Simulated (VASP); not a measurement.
# ZrPbO3 (Pm-3m) in VASP: further runs

ZrPbO3 is run at these levels: r2SCAN; tasks: single point, relaxation of cell and atoms.

Everything below comes from runs of VASP 6.6.1. Logs are shortened: lines on timing, memory, paths and dates and some standing lists are left out, and cuts for length are marked.

### 1 The cell of the first run

It takes space group Pm-3m (No. 221, cubic). Conventional cell: a = 4.159 Å, b = 4.159 Å, c = 4.159 Å, α = 90.00°, β = 90.00°, γ = 90.00°. Pb (site symmetry m-3m) has 12 O at 2.94 Å and 8 Zr at 3.60 Å within 3.9 Å. Zr (site symmetry m-3m) has 6 O at 2.08 Å within 2.8 Å. O (site symmetry 4/mmm) has 2 Zr at 2.08 Å within 2.8 Å.

### 2 Single point, r2SCAN

Contents of POSCAR:

```
ZrPbO3
1.0
    4.1593692959      0.0000000000      0.0000000000
    0.0000000000      4.1593692959      0.0000000000
    0.0000000000      0.0000000000      4.1593692959
Pb Zr O
1 1 3
Direct
    0.0000000000      0.0000000000      0.0000000000
    0.5000000000      0.5000000000      0.5000000000
    0.5000000000      0.5000000000      0.0000000000
    0.0000000000      0.5000000000      0.5000000000
    0.5000000000      0.0000000000      0.5000000000
```

Contents of INCAR.step1:

```
PREC     = Accurate       # precision mode
ENCUT    = 660            # plane-wave cutoff, eV
ISMEAR   = 0              # smearing method
SIGMA    = 0.02           # smearing width, eV
LREAL    = F              # projectors in reciprocal space
LASPH    = T              # aspherical terms in the spheres
NELM     = 120            # most SCF steps
NBANDS   = 30             # bands
GGA      = PE             # functional
ALGO     = Normal         # electronic algorithm
EDIFF    = 1E-5           # SCF threshold, eV
LWAVE    = T              # write WAVECAR
LCHARG   = F              # write CHGCAR
GGA_COMPAT= F
```

Contents of INCAR.step2:

```
PREC     = Accurate       # precision mode
ENCUT    = 660            # plane-wave cutoff, eV
EDIFF    = 1E-6           # SCF threshold, eV
ISMEAR   = 0              # smearing method
SIGMA    = 0.02           # smearing width, eV
LREAL    = F              # projectors in reciprocal space
LASPH    = T              # aspherical terms in the spheres
NELM     = 120            # most SCF steps
ALGO     = Normal         # electronic algorithm
ISIF     = 2              # what is computed and relaxed
LWAVE    = F              # write WAVECAR
LCHARG   = T              # write CHGCAR
METAGGA  = R2SCAN         # meta-GGA
LMIXTAU  = T            
LELF     = T              # ELF
LVHAR    = T            
NBANDS   = 30             # bands
ISTART   = 1            
GGA_COMPAT= F
```

Contents of KPOINTS:

```
Automatic mesh
0
Gamma
  6 6 6
```

Potentials or basis: VASP PAW PBE potentials, release 64 (Pb_d, Zr_sv, O).

The run is started by

```bash
cat potpaw_PBE.64/Pb_d/POTCAR potpaw_PBE.64/Zr_sv/POTCAR potpaw_PBE.64/O/POTCAR > POTCAR
cp INCAR.step1 INCAR
mpirun -np 1 vasp_std > vasp.out
cp INCAR.step2 INCAR
mpirun -np 1 vasp_std > vasp.out
```

OUTCAR:

```text
PREC = Accurate
   ENCUT = 660
   EDIFF = 1E-6
   ISMEAR = 0
   LREAL = F
   LASPH = T
   NELM = 120
   ISIF = 2
   METAGGA = R2SCAN
   ISTART = 1

 ion  position               nearest neighbor table
   1  0.000  0.000  0.000-   3 2.94   4 2.94   5 2.94   4 2.94   5 2.94   3 2.94   4 2.94   4 2.94
                             3 2.94   5 2.94   5 2.94   3 2.94   2 3.60   2 3.60   2 3.60   2 3.60
   2  0.500  0.500  0.500-   3 2.08   4 2.08   5 2.08   3 2.08   5 2.08   4 2.08   1 3.60   1 3.60
                             1 3.60   1 3.60   1 3.60   1 3.60   1 3.60   1 3.60
   3  0.500  0.500  0.000-   2 2.08   2 2.08   1 2.94   1 2.94   1 2.94   1 2.94
   4  0.000  0.500  0.500-   2 2.08   2 2.08   1 2.94   1 2.94   1 2.94   1 2.94
   5  0.500  0.000  0.500-   2 2.08   2 2.08   1 2.94   1 2.94   1 2.94   1 2.94

  LATTYP: Found a simple cubic cell.
 ALAT       =     4.1593692959

  Lattice vectors:

 A1 = (   4.1593692959,   0.0000000000,   0.0000000000)
 A2 = (   0.0000000000,   4.1593692959,   0.0000000000)
 A3 = (   0.0000000000,   0.0000000000,   4.1593692959)

Analysis of symmetry for initial positions (statically):
=====================================================================
 Subroutine PRICEL returns:
 Original cell was already a primitive cell.

 Routine SETGRP: Setting up the symmetry group for a
 simple cubic supercell.

 Subroutine GETGRP returns: Found 48 space group operations
 (whereof 48 operations were pure point group operations)
 out of a pool of 48 trial point group operations.

The static configuration has the point symmetry O_h .

Analysis of symmetry for dynamics (positions and initial velocities):
=====================================================================
 Subroutine PRICEL returns:
 Original cell was already a primitive cell.

 Routine SETGRP: Setting up the symmetry group for a
 simple cubic supercell.

 Subroutine GETGRP returns: Found 48 space group operations
 (whereof 48 operations were pure point group operations)
 out of a pool of 48 trial point group operations.

The dynamic configuration has the point symmetry O_h .

 Subroutine INISYM returns: Found 48 space group operations
 (whereof 48 operations are pure point group operations),
 and found     1 'primitive' translations

----------------------------------------------------------------------------------------
[... 93 lines left out ...]
   NELM   =    120;   NELMIN=  2; NELMDL=  0     # of ELM steps
   EDIFF  = 0.1E-05   stopping-criterion for ELM
   LREAL  =      F    real-space projection
   EDIFFG = 0.1E-04   stopping-criterion for IOM
   NSW    =      0    number of steps for IOM
   IBRION =     -1    ionic relax: 0-MD 1-quasi-New 2-CG
   NFREE  =      0    steps in history (QN), initial steepest desc. (CG)
   ISIF   =      2    stress and relaxation
   ISYM   =      2    0-nonsym 1-usesym 2-fastsym
   POTIM  = 0.5000    time-step for ionic-motion
   TEBEG  =    0.0;   TEEND  =   0.0 temperature during run
   PSTRESS=    0.0 pullay stress
   NELECT =      44.0000    total number of electrons
   NUPDOWN=      -1.0000    fix difference up-down
   EMIN   =  10.00;   EMAX   =-10.00  energy-range for DOS
   EFERMI =   0.00;   METHOD = LEGACY
   ISMEAR =     0;   SIGMA  =   0.02  broadening in eV -4-tet -1-fermi 0-gaus
   EFERMI_NEDOS =   21; number of points for ismear=-14 and -15
   IALGO  =     38    algorithm
   IMIX   =      4    mixing-type and parameters
     AMIX     =   0.40;   BMIX     =  1.00
     AMIX_MAG =   1.60;   BMIX_MAG =  1.00
  volume/ion in A,a.u.               =      14.39        97.12
  Fermi-wavevector in a.u.,A,eV,Ry     =   1.389520  2.625813 26.269677  1.930767
  Thomas-Fermi vector in A             =   2.513543
   LORBIT       =      0    0 simple, 1 ext, 2 COOP (PROOUT), +10 PAW based schemes
   METAGGA = R2SCAN    functional components
   LHFCALC =     F    Hartree Fock is set to
   AEXX    =    0.0000 exact exchange contribution
   IVDW    =     0    specifies the selected vdW correction
   LEPSILON=     F    determine dielectric tensor
   LRPA    =     F    only Hartree local field effects (RPA)
 non-spin polarized calculation
 Gauss-broadening in eV      SIGMA  =   0.02
  energy-cutoff  :      660.00
  volume of cell :       71.96
 maximum number of plane-waves:      2800
 NGX is ok and might be reduce to    36
   NGX = 17   NGY = 17   NGZ = 17

 number of electron      43.9999996 magnetization

 Free energy of the ion-electron system (eV)
  ---------------------------------------------------
  ext. energy  EPLUGINS =         0.00000000
  ---------------------------------------------------
  free energy    TOTEN  =      -110.37486275 eV

  energy without entropy =     -110.37486275  energy(sigma->0) =     -110.37486275

 E-fermi :   5.2256     XC(G=0): -11.5799

 val. band max:        5.1310419342   @ k =   0.5000   0.5000   0.0000
 cond. band min:       7.9761485103   @ k =   0.5000   0.0000   0.0000
 fundamental gap:      2.8451065761
 Fermi energy:         5.2255852612

 k-point     1 :       0.0000    0.0000    0.0000
  band No.  band energies     occupation
      1     -43.3111      2.00000
      2     -20.7684      2.00000
      3     -20.7684      2.00000
      4     -20.7684      2.00000
      5     -12.6028      2.00000
      6     -12.1859      2.00000
[... 649 lines left out ...]
     29      16.5023      0.00000
     30      16.5023      0.00000

------------------------ aborting loop because EDIFF is reached ----------------------------------------

  FORCE on cell =-STRESS in cart. coord.  units (eV):
  Direction    XX          YY          ZZ          XY          YZ          ZX
  --------------------------------------------------------------------------------------
  -------------------------------------------------------------------------------------
  Total        0.0477752      0.0477752      0.0477752      0.0000000      0.0000000     -0.0000000
  in kB        1.0637275      1.0637275      1.0637275      0.0000000      0.0000000     -0.0000000
  external PRESSURE =       1.0637275 kB  Pullay stress =       0.0000000 kB

 VOLUME and BASIS-vectors are now :
 -----------------------------------------------------------------------------
  energy-cutoff  :      660.00
  volume of cell :       71.96
      direct lattice vectors                 reciprocal lattice vectors
     4.159369296  0.000000000  0.000000000     0.240421066  0.000000000  0.000000000
     0.000000000  4.159369296  0.000000000     0.000000000  0.240421066  0.000000000
     0.000000000  0.000000000  4.159369296     0.000000000  0.000000000  0.240421066

 POSITION                                       TOTAL-FORCE (eV/Angst)
 -----------------------------------------------------------------------------------
      0.00000      0.00000      0.00000         0.000000      0.000000      0.000000
      2.07968      2.07968      2.07968         0.000000      0.000000      0.000000
      2.07968      2.07968      0.00000         0.000000      0.000000      0.000000
      0.00000      2.07968      2.07968         0.000000      0.000000      0.000000
      2.07968      0.00000      2.07968         0.000000      0.000000      0.000000
 -----------------------------------------------------------------------------------
    total drift:                                0.000000      0.000000      0.000000

  FREE ENERGIE OF THE ION-ELECTRON SYSTEM (eV)
  ---------------------------------------------------
  free  energy   TOTEN  =      -110.3748627464 eV

  energy  without entropy=     -110.3748627464  energy(sigma->0) =     -110.37486275
```

OUTCAR.step1:

```text
PREC = Accurate
   ENCUT = 660
   ISMEAR = 0
   LREAL = F
[... 888 lines left out ...]
      2.07968      2.07968      2.07968         0.000000      0.000000      0.000000
      2.07968      2.07968      0.00000         0.000000      0.000000      0.000000
      0.00000      2.07968      2.07968         0.000000      0.000000      0.000000
      2.07968      0.00000      2.07968         0.000000      0.000000      0.000000
 -----------------------------------------------------------------------------------
    total drift:                                0.000000      0.000000      0.000000

  FREE ENERGIE OF THE ION-ELECTRON SYSTEM (eV)
  ---------------------------------------------------
  free  energy   TOTEN  =       -39.1932273302 eV

  energy  without entropy=      -39.1932273302  energy(sigma->0) =      -39.19322733
```

OSZICAR.step1:

```text
N       E                     dE             d eps       ncg     rms          rms(c)
DAV:   1     0.575880851970E+03    0.57588E+03   -0.25587E+04  1200   0.194E+03
DAV:   2     0.255520869946E+02   -0.55033E+03   -0.51622E+03  1286   0.514E+02
DAV:   3    -0.429564329277E+02   -0.68509E+02   -0.66580E+02  1578   0.181E+02
DAV:   4    -0.476277321635E+02   -0.46713E+01   -0.46622E+01  2014   0.372E+01
DAV:   5    -0.477421300260E+02   -0.11440E+00   -0.11436E+00  1628   0.495E+00    0.297E+01
DAV:   6    -0.394430378419E+02    0.82991E+01   -0.39882E+01  1568   0.410E+01    0.111E+01
DAV:   7    -0.392600224313E+02    0.18302E+00   -0.29975E+00  1566   0.106E+01    0.926E+00
DAV:   8    -0.392242052750E+02    0.35817E-01   -0.69009E-01  1656   0.804E+00    0.470E+00
DAV:   9    -0.391920432175E+02    0.32162E-01   -0.13244E-01  1680   0.273E+00    0.413E-01
DAV:  10    -0.391942852526E+02   -0.22420E-02   -0.14478E-02  1556   0.138E+00    0.866E-01
DAV:  11    -0.391931915378E+02    0.10937E-02   -0.35625E-03  1480   0.803E-01    0.392E-02
DAV:  12    -0.391932215159E+02   -0.29978E-04   -0.25901E-04  1670   0.983E-02    0.353E-02
DAV:  13    -0.391932273302E+02   -0.58142E-05   -0.18283E-05  1220   0.408E-02
   1 F= -.39193227E+02 E0= -.39193227E+02  d E =-.617969E-29
```

Wall time 2.6 min (1 thread of Intel Xeon 8259CL, shared host); peak memory 0.25 GiB.

Results:

- Free energy: -110.3749 eV
- Pressure: 0.1 GPa
- Band gap on the k mesh: 2.85 eV (least direct gap 2.89 eV)

Levels at points of the mesh, in eV from the valence-band top:
```tsv
k point	band 20	band 21	band 22	band 23	band 24	band 25
(0.00, 0.00, 0.00)	-0.45	-0.45	-0.45	4.23	4.23	4.23
(0.50, 0.00, 0.00)	-0.49	-0.49	-0.04	2.85	4.28	5.57
(0.50, 0.50, 0.00)	-1.59	-0.84	0.00	4.83	4.89	4.89
(0.50, 0.50, 0.50)	-0.02	-0.02	-0.02	6.15	6.15	6.15
```

Caveat: the PAW data sets were made with another functional, which shifts forces and pressure a little; spin-orbit coupling is left out, which moves the levels of the heavy elements. A k mesh can miss the band edges.

### 3 Single point, r2SCAN

POSCAR is that of step 2.

Contents of INCAR.step1:

```
SYSTEM = ZrPbO3
PREC     = Accurate       ! precision mode
ENCUT    = 660            ! plane-wave cutoff, eV
ISMEAR   = 0              ! smearing method
SIGMA    = 0.02           ! smearing width, eV
LREAL    = .False.        ! projectors in reciprocal space
LASPH    = .True.         ! aspherical terms in the spheres
NELM     = 120            ! most SCF steps
NBANDS   = 30             ! bands
GGA      = PE             ! functional
ALGO     = Normal         ! electronic algorithm
EDIFF    = 1E-5           ! SCF threshold, eV
LWAVE    = .True.         ! write WAVECAR
LCHARG   = .False.        ! write CHGCAR
GGA_COMPAT= .False.
```

Contents of INCAR.step2:

```
SYSTEM = ZrPbO3
PREC     = Accurate       ! precision mode
ENCUT    = 660            ! plane-wave cutoff, eV
EDIFF    = 1E-6           ! SCF threshold, eV
ISMEAR   = 0              ! smearing method
SIGMA    = 0.02           ! smearing width, eV
LREAL    = .False.        ! projectors in reciprocal space
LASPH    = .True.         ! aspherical terms in the spheres
NELM     = 120            ! most SCF steps
ALGO     = Normal         ! electronic algorithm
ISIF     = 2              ! what is computed and relaxed
LWAVE    = .False.        ! write WAVECAR
LCHARG   = .False.        ! write CHGCAR
METAGGA  = R2SCAN         ! meta-GGA
LMIXTAU  = .True.       
NBANDS   = 30             ! bands
ISTART   = 1            
GGA_COMPAT= .False.
```

Contents of KPOINTS:

```
regular mesh
0
Gamma
  6 6 6
  0 0 0
```

Potentials or basis: VASP PAW PBE potentials, release 64 (Pb_d, Zr_sv, O).

The run is started by

```bash
cat potpaw_PBE.64/Pb_d/POTCAR potpaw_PBE.64/Zr_sv/POTCAR potpaw_PBE.64/O/POTCAR > POTCAR
cp INCAR.step1 INCAR
mpirun -np 1 vasp_std > vasp.out
cp INCAR.step2 INCAR
mpirun -np 1 vasp_std > vasp.out
```

Run time: 2.5 min. Hardware: 1 thread of Intel Xeon 8259CL, shared host; peak memory 0.25 GiB.

It converged, with:

```
Free energy            : -110.3749 eV
Pressure               : 0.1 GPa
Band gap on the k mesh : 2.85 eV (least direct gap 2.89 eV)
```

Levels at points of the mesh, in eV from the valence-band top:
```csv
k point,band 19,band 20,band 21,band 22,band 23,band 24,band 25,band 26
"(0.00, 0.00, 0.00)",-1.03,-0.45,-0.45,-0.45,4.23,4.23,4.23,6.95
"(0.50, 0.00, 0.00)",-1.26,-0.49,-0.49,-0.04,2.85,4.28,5.57,5.57
"(0.50, 0.50, 0.00)",-2.04,-1.59,-0.84,0.00,4.83,4.89,4.89,6.41
"(0.50, 0.50, 0.50)",-3.54,-0.02,-0.02,-0.02,6.15,6.15,6.15,7.75
```

Caveat: the PAW data sets were made with another functional, which shifts forces and pressure a little; spin-orbit coupling is left out, which moves the levels of the heavy elements. A k mesh can miss the band edges.

### 4 Relaxation of cell and atoms, r2SCAN

This run uses another cell than the first one, of 14.29 Å³/atom.

POSCAR: that of step 3 with these lines changed.

```diff
@@ -2,5 +2,5 @@
 1.0
-    4.1593692959      0.0000000000      0.0000000000
-    0.0000000000      4.1593692959      0.0000000000
-    0.0000000000      0.0000000000      4.1593692959
+    4.1500000000      0.0000000000      0.0000000000
+    0.0000000000      4.1500000000      0.0000000000
+    0.0000000000      0.0000000000      4.1500000000
 Pb Zr O
```

Contents of INCAR.step1:

```
SYSTEM = ZrPbO3
  ALGO = Normal
  EDIFF = 1E-5
  EDIFFG = -0.005
  ENCUT = 660
  GGA = PE
  GGA_COMPAT = .FALSE.
  IBRION = 2
  ISIF = 3
  ISMEAR = 0
  LASPH = .TRUE.
  LCHARG = .FALSE.
  LREAL = .FALSE.
  LWAVE = .TRUE.
  NELM = 120
  NELMIN = 4
  NSW = 100
  PREC = Accurate
  SIGMA = 0.02
```

Contents of INCAR.step2:

```
SYSTEM = ZrPbO3
  ALGO = Normal
  EDIFF = 1E-7
  EDIFFG = -0.002
  ENCUT = 660
  GGA_COMPAT = .FALSE.
  IBRION = 2
  ISIF = 3
  ISMEAR = 0
  ISTART = 1
  LASPH = .TRUE.
  LCHARG = .FALSE.
  LMIXTAU = .TRUE.
  LREAL = .FALSE.
  LWAVE = .FALSE.
  METAGGA = R2SCAN
  NELM = 120
  NELMIN = 4
  NSW = 100
  PREC = Accurate
  SIGMA = 0.02
```

Contents of KPOINTS:

```
k-points
0
G
  6 6 6
  0 0 0
```

The run is started by

```bash
cat potpaw_PBE.64/Pb_d/POTCAR potpaw_PBE.64/Zr_sv/POTCAR potpaw_PBE.64/O/POTCAR > POTCAR
cp INCAR.step1 INCAR
mpirun -np 1 vasp_std > vasp.out
cp INCAR.step2 INCAR
mpirun -np 1 vasp_std > vasp.out
```

It took 7 min on 1 thread of Intel Xeon 8259CL, shared host; peak memory 0.27 GiB.

Results (log left out):

```
Free energy                           : -110.3738 eV
Relaxed volume                        : 14.40 Å³/atom
Relaxed cell                          : a = 4.160 Å, b = 4.160 Å, c = 4.160 Å, α = 90.00°, β = 90.00°, γ = 90.00°
Space group after relaxing (to 0.1 Å) : Pm-3m (No. 221)
Energy gained by relaxing             : 0.4 meV/atom
Ionic steps                           : 3
Pressure after relaxing               : 0.0 GPa
Band gap on the k mesh                : 2.84 eV (least direct gap 2.88 eV)
```

The path:
```
step  energy change (eV)  largest force (eV/Å)  pressure (GPa)  volume (Å³)
   1              0.0000                0.0000            1.28        71.47
   2              0.0011                0.0000           -1.54        72.66
   3             -0.0021                0.0000            0.00        72.00
```

Final structure:
```yaml
crystal:
  lattice:
    - [4.16015, 0.00000, 0.00000]
    - [0.00000, 4.16015, 0.00000]
    - [0.00000, 0.00000, 4.16015]
  atoms:
    - { symbol: Pb, position: [0.00000, 0.00000, 0.00000] }
    - { symbol: Zr, position: [0.50000, 0.50000, 0.50000] }
    - { symbol: O, position: [0.50000, 0.50000, 0.00000] }
    - { symbol: O, position: [0.00000, 0.50000, 0.50000] }
    - { symbol: O, position: [0.50000, 0.00000, 0.50000] }
```

Levels at points of the mesh, in eV from the valence-band top:
```
           k point  band 20  band 21  band 22  band 23  band 24  band 25
(0.00, 0.00, 0.00)    -0.46    -0.46    -0.46     4.23     4.23     4.23
(0.50, 0.00, 0.00)    -0.49    -0.49    -0.04     2.84     4.28     5.57
(0.50, 0.50, 0.00)    -1.59    -0.84     0.00     4.82     4.89     4.89
(0.50, 0.50, 0.50)    -0.02    -0.02    -0.02     6.14     6.14     6.14
```

Caveat: the PAW data sets were made with another functional, which shifts forces and pressure a little; spin-orbit coupling is left out, which moves the levels of the heavy elements. A k mesh can miss the band edges.
